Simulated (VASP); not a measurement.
# Pt2Rh (P4_2/mnm) in VASP: a series of runs, part 2 of 2

VASP 6.6.1. Earlier steps stand in the parts before.

### 3 Relaxation of cell and atoms, PBEsol

This run uses another cell than the first one, of 16.10 Å³/atom, 0.818 times its volume.

Contents of INCAR:

```
PREC = Accurate ; ENCUT = 600
EDIFF = 1E-7 ; ISMEAR = -1
SIGMA = 0.1 ; LREAL = F
LASPH = T ; NELM = 100
ALGO = Normal ; ISIF = 3
LWAVE = F ; LCHARG = F
GGA = PS ; IBRION = 2
NSW = 60 ; EDIFFG = -0.01
```

Contents of KPOINTS:

```
regular mesh
0
Gamma
  4 4 5
```

Contents of POSCAR:

```
Pt2Rh
1.0
    5.1688185200      0.0000000000      0.0000000000
    0.0000000000      5.1688185200      0.0000000000
    0.0000000000      0.0000000000      3.6147200400
Rh Pt
2 4
Direct
    0.0000000000      0.0000000000      0.0000000000
    0.5000000000      0.5000000000      0.5000000000
    0.3077000000      0.3077000000      0.0000000000
    0.1923000000      0.8077000000      0.5000000000
    0.6923000000      0.6923000000      0.0000000000
    0.8077000000      0.1923000000      0.5000000000
```

Potentials or basis: VASP PAW PBE potentials, release 64 (Rh_pv, Pt).

Run with:

```bash
$ cat potpaw_PBE.64/Rh_pv/POTCAR potpaw_PBE.64/Pt/POTCAR > POTCAR
$ mpirun -np 1 vasp_std > vasp.out
```

OUTCAR:

```text
PREC = Accurate
   ENCUT = 600
   EDIFF = 1E-7
   ISMEAR = -1
   LREAL = F
   LASPH = T
   NELM = 100
   ISIF = 3
   GGA = PS
   IBRION = 2
   NSW = 60
   EDIFFG = -0.01

 ion  position               nearest neighbor table
   1  0.000  0.000  0.000-   3 2.25   5 2.25   4 2.29   6 2.29   4 2.29   6 2.29
   2  0.500  0.500  0.500-   4 2.25   6 2.25   5 2.29   3 2.29   3 2.29   5 2.29
   3  0.308  0.308  0.000-   1 2.25   2 2.29   2 2.29   5 2.81   6 3.21   4 3.21   4 3.21   6 3.21
                             4 3.21   4 3.21   6 3.21   6 3.21
   4  0.192  0.808  0.500-   2 2.25   1 2.29   1 2.29   6 2.81   3 3.21   5 3.21   3 3.21   5 3.21
                             3 3.21   3 3.21   5 3.21   5 3.21
   5  0.692  0.692  0.000-   1 2.25   2 2.29   2 2.29   3 2.81   6 3.21   4 3.21   4 3.21   6 3.21
                             6 3.21   6 3.21   4 3.21   4 3.21
   6  0.808  0.192  0.500-   2 2.25   1 2.29   1 2.29   4 2.81   5 3.21   3 3.21   3 3.21   5 3.21
                             5 3.21   5 3.21   3 3.21   3 3.21

  LATTYP: Found a simple tetragonal cell.
 ALAT       =     5.1688185200
 C/A-ratio  =     0.6993319704

  Lattice vectors:

 A1 = (   5.1688185200,   0.0000000000,   0.0000000000)
 A2 = (   0.0000000000,   5.1688185200,   0.0000000000)
 A3 = (   0.0000000000,   0.0000000000,   3.6147200400)

Analysis of symmetry for initial positions (statically):
=====================================================================
 Subroutine PRICEL returns:
 Original cell was already a primitive cell.

 Routine SETGRP: Setting up the symmetry group for a
 simple tetragonal supercell.

 Subroutine GETGRP returns: Found 16 space group operations
 (whereof  8 operations were pure point group operations)
 out of a pool of 16 trial point group operations.

The static configuration has the point symmetry D_2h.
 The point group associated with its full space group is D_4h.

Analysis of symmetry for dynamics (positions and initial velocities):
=====================================================================
 Subroutine PRICEL returns:
 Original cell was already a primitive cell.

 Routine SETGRP: Setting up the symmetry group for a
 simple tetragonal supercell.

 Subroutine GETGRP returns: Found 16 space group operations
 (whereof  8 operations were pure point group operations)
 out of a pool of 16 trial point group operations.

The dynamic configuration has the point symmetry D_2h.
 The point group associated with its full space group is D_4h.

 Subroutine INISYM returns: Found 16 space group operations
 (whereof  8 operations are pure point group operations),
 and found     1 'primitive' translations

----------------------------------------------------------------------------------------

                                     Primitive cell

  volume of cell :      96.5733

  direct lattice vectors                    reciprocal lattice vectors
     5.168818520  0.000000000  0.000000000     0.193467810  0.000000000  0.000000000
     0.000000000  5.168818520  0.000000000     0.000000000  0.193467810  0.000000000
     0.000000000  0.000000000  3.614720040     0.000000000  0.000000000  0.276646598

  length of vectors
     5.168818520  5.168818520  3.614720040     0.193467810  0.193467810  0.276646598

  position of ions in fractional coordinates (direct lattice)
     0.000000000  0.000000000  0.000000000
     0.500000000  0.500000000  0.500000000
     0.307700000  0.307700000  0.000000000
     0.192300000  0.807700000  0.500000000
[... 70 lines left out ...]
   ISPIN  =      1    spin polarized calculation?
   LNONCOLLINEAR =      F non collinear calculations
   LSORBIT =      F    spin-orbit coupling
   LASPH  =      T    aspherical Exc in radial PAW
   ENCUT  =  600.0 eV  44.10 Ry    6.64 a.u.  10.32 10.32  7.22*2*pi/ulx,y,z
   NELM   =    100;   NELMIN=  2; NELMDL= -5     # of ELM steps
   EDIFF  = 0.1E-06   stopping-criterion for ELM
   LREAL  =      F    real-space projection
   EDIFFG = -.1E-01   stopping-criterion for IOM
   NSW    =     60    number of steps for IOM
   IBRION =      2    ionic relax: 0-MD 1-quasi-New 2-CG
   NFREE  =      1    steps in history (QN), initial steepest desc. (CG)
   ISIF   =      3    stress and relaxation
   ISYM   =      2    0-nonsym 1-usesym 2-fastsym
   POTIM  = 0.5000    time-step for ionic-motion
   TEBEG  =    0.0;   TEEND  =   0.0 temperature during run
   PSTRESS=    0.0 pullay stress
   NELECT =      70.0000    total number of electrons
   NUPDOWN=      -1.0000    fix difference up-down
   EMIN   =  10.00;   EMAX   =-10.00  energy-range for DOS
   EFERMI =   0.00;   METHOD = LEGACY
   ISMEAR =    -1;   SIGMA  =   0.10  broadening in eV -4-tet -1-fermi 0-gaus
   EFERMI_NEDOS =   21; number of points for ismear=-14 and -15
   IALGO  =     38    algorithm
   IMIX   =      4    mixing-type and parameters
     AMIX     =   0.40;   BMIX     =  1.00
     AMIX_MAG =   1.60;   BMIX_MAG =  1.00
  volume/ion in A,a.u.               =      16.10       108.62
  Fermi-wavevector in a.u.,A,eV,Ry     =   1.470579  2.778992 29.424004  2.162603
  Thomas-Fermi vector in A             =   2.585819
   LORBIT       =      0    0 simple, 1 ext, 2 COOP (PROOUT), +10 PAW based schemes
   GGA     = PS    functional components
   LHFCALC =     F    Hartree Fock is set to
   AEXX    =    0.0000 exact exchange contribution
   IVDW    =     0    specifies the selected vdW correction
   LEPSILON=     F    determine dielectric tensor
   LRPA    =     F    only Hartree local field effects (RPA)
 conjugate gradient relaxation of ions
 non-spin polarized calculation
  energy-cutoff  :      600.00
  volume of cell :       96.57
 maximum number of plane-waves:      3240
 NGX is ok and might be reduce to    42
   NGX = 21   NGY = 21   NGZ = 15

--------------------------------------- Ionic step        1  -------------------------------------------

 number of electron      70.0000001 magnetization

 Free energy of the ion-electron system (eV)
  ---------------------------------------------------
  ext. energy  EPLUGINS =         0.00000000
  ---------------------------------------------------
  free energy    TOTEN  =       -33.09581502 eV

  energy without entropy =      -32.82683037  energy(sigma->0) =      -32.96132270

------------------------ aborting loop because EDIFF is reached ----------------------------------------

  FORCE on cell =-STRESS in cart. coord.  units (eV):
  Direction    XX          YY          ZZ          XY          YZ          ZX
  --------------------------------------------------------------------------------------
  -------------------------------------------------------------------------------------
  Total       32.7988572     32.7988572     45.8610639     -0.0000000      0.0000000      0.0000000
  in kB      544.1417632    544.1417632    760.8472462     -0.0000000      0.0000000      0.0000000
  external PRESSURE =     616.3769242 kB  Pullay stress =       0.0000000 kB
[... 27 lines left out ...]
--------------------------------------- Ionic step        2  -------------------------------------------

 number of electron      70.0000036 magnetization

 E-fermi :   0.7950     XC(G=0):  -8.8005

 val. band max:        0.7901921188   @ k =   0.2500   0.0000   0.2000
 cond. band min:       0.8030406769   @ k =   0.2500   0.0000   0.4000
 fundamental gap:      0.0128485580
 Fermi energy:         0.7950200083

 k-point     1 :       0.0000    0.0000    0.0000
  band No.  band energies     occupation
      1     -44.9165      2.00000
      2     -44.9165      2.00000
      3     -44.7469      2.00000
      4     -44.7468      2.00000
      5     -44.6572      2.00000
      6     -44.6572      2.00000
[... 872 lines left out ...]
  FREE ENERGIE OF THE ION-ELECTRON SYSTEM (eV)
  ---------------------------------------------------
  free  energy   TOTEN  =       -36.5643093433 eV

  energy  without entropy=      -36.1925540256  energy(sigma->0) =      -36.37843168

[... ionic steps 4 to 21 ...]

--------------------------------------- Ionic step       22  -------------------------------------------

 number of electron      69.9999989 magnetization

------------------------ aborting loop because EDIFF is reached ----------------------------------------
[... 75 lines left out ...]
--------------------------------------- Ionic step       24  -------------------------------------------

 number of electron      69.9999989 magnetization

 Free energy of the ion-electron system (eV)
  ---------------------------------------------------
  ext. energy  EPLUGINS =         0.00000000
  ---------------------------------------------------
  free energy    TOTEN  =       -37.02797057 eV

  energy without entropy =      -36.65237613  energy(sigma->0) =      -36.84017335

 E-fermi :   6.6538     XC(G=0): -11.8027

 val. band max:        6.6366765470   @ k =   0.5000   0.2500   0.0000
 cond. band min:       6.6550712477   @ k =   0.5000   0.0000   0.0000
 fundamental gap:      0.0183947007
 Fermi energy:         6.6537695125

 k-point     1 :       0.0000    0.0000    0.0000
  band No.  band energies     occupation
      1     -40.1366      2.00000
      2     -40.1366      2.00000
      3     -40.0653      2.00000
      4     -40.0604      2.00000
      5     -39.7643      2.00000
      6     -39.7643      2.00000
[... 832 lines left out ...]
  FREE ENERGIE OF THE ION-ELECTRON SYSTEM (eV)
  ---------------------------------------------------
  free  energy   TOTEN  =       -37.0279705674 eV

  energy  without entropy=      -36.6523761254  energy(sigma->0) =      -36.84017335

 reached required accuracy - stopping structural energy minimisation
```

OSZICAR:

```text
N       E                     dE             d eps       ncg     rms          rms(c)
DAV:   1     0.711942941813E+03    0.71194E+03   -0.42935E+04  1640   0.190E+03
[... 260 lines left out ...]
       N       E                     dE             d eps       ncg     rms          rms(c)
DAV:   1    -0.370283968065E+02   -0.50851E-03   -0.46485E-02  1516   0.103E+00    0.133E-01
DAV:   2    -0.370281288227E+02    0.26798E-03   -0.17186E-03  1562   0.297E-01    0.945E-02
DAV:   3    -0.370280347063E+02    0.94116E-04   -0.76494E-04  1552   0.241E-01    0.608E-02
DAV:   4    -0.370279708678E+02    0.63839E-04   -0.16464E-04  1584   0.104E-01    0.162E-02
DAV:   5    -0.370279704733E+02    0.39455E-06   -0.10184E-05  1564   0.170E-02    0.680E-03
DAV:   6    -0.370279705674E+02   -0.94155E-07   -0.78806E-07  1646   0.559E-03
  24 F= -.37027971E+02 E0= -.36840173E+02  d E =-.129982E-03
```

CONTCAR:

```text
Pt2Rh
   1.00000000000000
     5.2671038007771305   -0.0000000000000000    0.0000000000000000
     0.0000000000000000    5.2671038007771305    0.0000000000000000
     0.0000000000000000    0.0000000000000000    4.2518535674254245
  Rh              Pt
     2     4
Direct
     0.0000000000000000    0.0000000000000000    0.0000000000000000
     0.5000000000000000    0.5000000000000000    0.5000000000000000
     0.3215397645185241    0.3215397645185241    0.0000000000000000
     0.1784602354814759    0.8215397645185244    0.5000000000000000
     0.6784602354814756    0.6784602354814756    0.0000000000000000
     0.8215397645185244    0.1784602354814759    0.5000000000000000

  0.00000000E+00  0.00000000E+00  0.00000000E+00
  0.00000000E+00  0.00000000E+00  0.00000000E+00
  0.00000000E+00  0.00000000E+00  0.00000000E+00
  0.00000000E+00  0.00000000E+00  0.00000000E+00
  0.00000000E+00  0.00000000E+00  0.00000000E+00
  0.00000000E+00  0.00000000E+00  0.00000000E+00
```

Run time: 22 min. Hardware: 1 thread of Intel Xeon Platinum 8488C (Sapphire Rapids), shared host; peak memory 0.28 GiB.

Results:

```yaml
Free_energy: -37.0280 eV
Relaxed_volume: 19.66 Å³/atom
Relaxed_cell: a = 5.267 Å, b = 5.267 Å, c = 4.252 Å, α = 90.00°, β = 90.00°, γ = 90.00°
Space_group_after_relaxing_to_0.05_Å: P4_2/mnm (No. 136)
Energy_gained_by_relaxing: 655.4 meV/atom
Ionic_steps: 24
Pressure_after_relaxing: 0.0 GPa
Largest_force_after_relaxing: 0.007 eV/Å
Band_gap_on_the_k_mesh: none (metal or under the smearing width)
```

Forces on the atoms (eV/Å):
```
Rh   0.000  0.000  0.000
Rh   0.000  0.000  0.000
Pt   0.005  0.005  0.000
Pt  -0.005  0.005  0.000
Pt  -0.005 -0.005  0.000
Pt   0.005 -0.005  0.000
```

Step by step:
| step | energy change (eV) | largest force (eV/Å) | pressure (GPa) | volume (Å³) |
| --- | --- | --- | --- | --- |
| 1 | 0.0000 | 1.0031 | 61.64 | 96.57 |
| 2 | 6.9646 | 0.1646 | -19.17 | 211.10 |
| 3 | -3.4685 | 0.9342 | -7.55 | 126.34 |
| 4 | -3.6267 | 0.8693 | -2.69 | 121.82 |
| 5 | -3.6488 | 0.8188 | 0.40 | 119.43 |
| 6 | -3.6482 | 0.8302 | -0.26 | 119.92 |
| 7 | -3.7124 | 0.1936 | -1.07 | 120.73 |
| 8 | -3.7148 | 0.0499 | -1.20 | 120.92 |
| 9 | -3.7783 | 0.0337 | 0.86 | 119.04 |
| 10 | -3.8238 | 0.2603 | 5.12 | 115.57 |
| 11 | -3.8390 | 0.2514 | 4.98 | 115.54 |
| 12 | -3.8748 | 0.2426 | 4.58 | 115.44 |
| 13 | -3.8866 | 0.3375 | 4.11 | 115.13 |
| 14 | -3.8933 | 0.2786 | 4.22 | 115.25 |
| 15 | -3.9111 | 0.2032 | 3.07 | 115.98 |
| 16 | -3.9317 | 0.0216 | 0.20 | 117.92 |
| 17 | -3.9317 | 0.0126 | 0.05 | 118.02 |
| 18 | -3.9317 | 0.0078 | -0.02 | 118.08 |
| 19 | -3.9318 | 0.0026 | -0.02 | 118.06 |
| 20 | -3.9320 | 0.0132 | -0.01 | 118.03 |
| 21 | -3.9320 | 0.0448 | 0.01 | 117.96 |
| 22 | -3.9320 | 0.0301 | 0.00 | 117.99 |
| 23 | -3.9321 | 0.0244 | 0.01 | 117.98 |
| 24 | -3.9322 | 0.0071 | 0.03 | 117.96 |

Final structure:
```cif
data_structure
_symmetry_space_group_name_H-M 'P 1'
_symmetry_Int_Tables_number 1
_cell_length_a 5.2671
_cell_length_b 5.2671
_cell_length_c 4.2519
_cell_angle_alpha 90.000
_cell_angle_beta 90.000
_cell_angle_gamma 90.000
_cell_volume 117.96
loop_
_atom_site_label
_atom_site_type_symbol
_atom_site_fract_x
_atom_site_fract_y
_atom_site_fract_z
_atom_site_occupancy
Rh1 Rh 0.00000 0.00000 0.00000 1
Rh2 Rh 0.50000 0.50000 0.50000 1
Pt1 Pt 0.32154 0.32154 0.00000 1
Pt2 Pt 0.17846 0.82154 0.50000 1
Pt3 Pt 0.67846 0.67846 0.00000 1
Pt4 Pt 0.82154 0.17846 0.50000 1
```

Caveat: the volume moved by over 15 % at a fixed basis, so the end points are rough; the PAW data sets were made with another functional, which shifts forces and pressure a little. The run has no spin-orbit coupling, so splittings on Pt are missing.

### 4 Single point, PBEsol

This run uses another cell than the first one, of 14.51 Å³/atom, 0.738 times its volume.

Contents of INCAR:

```
PREC     = Accurate       # precision mode
ENCUT    = 520            # plane-wave cutoff, eV
EDIFF    = 1E-6           # SCF threshold, eV
ISMEAR   = 1              # smearing method
SIGMA    = 0.05           # smearing width, eV
LREAL    = F              # projectors in reciprocal space
LASPH    = T              # aspherical terms in the spheres
NELM     = 100            # most SCF steps
ALGO     = Fast           # electronic algorithm
ISIF     = 2              # what is computed and relaxed
LWAVE    = F              # write WAVECAR
LCHARG   = F              # write CHGCAR
GGA      = PS             # functional
ISYM     = 0            
NBANDS   = 44             # bands
```

Contents of KPOINTS:

```
Automatic mesh
0
Gamma
  4 4 5
```

Contents of POSCAR:

```
Pt2Rh
1.0
    4.5552360628      0.7723621876     -1.0613410739
    0.7723621876      5.4496246192      0.0845892298
   -0.7422297444      0.0591559527      3.7757233906
Rh Pt
2 4
Direct
    0.0874721530     -0.1695242682     -0.0805903913
    0.4128321024      0.5046421184      0.5823088386
    0.0829065681      0.3362195965     -0.0827468376
    0.4174162388      0.9989032080      0.5844868757
    0.7501518710      0.6675464378      0.2508541718
    0.7501650306      0.1675578971      0.2508788028
```

Run with:

```bash
$ cat potpaw_PBE.64/Rh_pv/POTCAR potpaw_PBE.64/Pt/POTCAR > POTCAR
$ mpirun -np 1 vasp_std > vasp.out
```

Run time: 2.8 min. Hardware: 1 thread of Intel Xeon Platinum 8488C (Sapphire Rapids), shared host; peak memory 0.29 GiB.

It converged, with:

| Item | Value |
| --- | --- |
| Free energy | -44.2007 eV |
| Pressure | -0.3 GPa |
| Largest force | 0.010 eV/Å |
| Band gap on the k mesh | none (metal or under the smearing width) |

Forces in eV/Å, atoms in the order of the input:
```
Rh  -0.008  0.001 -0.005
Rh   0.008 -0.001  0.005
Pt   0.002 -0.002  0.004
Pt  -0.002  0.001 -0.004
Pt   0.000  0.001  0.000
Pt   0.000 -0.001  0.000
```

Stress tensor (GPa, compression positive):
```
-0.24  0.03  0.06
 0.03 -0.34  0.01
 0.06  0.01 -0.34
```

Levels at points of the mesh, in eV from the Fermi level:
```
           k point  band 33  band 34  band 35  band 36  band 37  band 38
(0.00, 0.00, 0.00)    -0.62    -0.31     0.21     0.61     0.67     1.99
(0.50, 0.00, 0.00)     0.10     0.27     0.53     0.60     0.62     0.81
(0.00, 0.50, 0.00)    -0.93    -0.74     0.11     0.24     0.53     0.81
(0.50, 0.50, 0.00)    -0.85    -0.71    -0.59    -0.41     0.11     0.25
```

Caveat: the k mesh is coarse (spacing up to 0.38 Å⁻¹), so the values aren't converged; the PAW data sets were made with another functional, which shifts forces and pressure a little. The run has no spin-orbit coupling, so splittings on Pt are missing.

### 5 Summary

| task | cell | cutoff (eV) | smearing | mesh quality | gap on the mesh (eV) | pressure (GPa) | largest force (eV/Å) |
| --- | --- | --- | --- | --- | --- | --- | --- |
| single point | P4_2/mnm, 19.67 Å³/atom | 520 | fermi-dirac 0.1 eV | not flagged | none | -0.1 | 0.03 |
| relaxation of cell and atoms | relaxed | 600 | fermi-dirac 0.1 eV | not flagged | none | 0.0 | 0.01 |
| single point | P-1, 14.51 Å³/atom | 520 | methfessel-paxton 0.05 eV | coarse | none | -0.3 | 0.01 |

Alike in all rows: level PBEsol; potentials or basis VASP PAW PBE potentials, release 64 (Rh_pv, Pt); no spin polarisation; k mesh 4 × 4 × 5.

Caveats: some runs use coarse meshes; the PAW data sets were made with another functional, which shifts forces and pressure a little; the volume moved by over 15 % at a fixed basis, so the end points are rough (some runs).

Absolute energies hang on the potentials; compare differences alone.
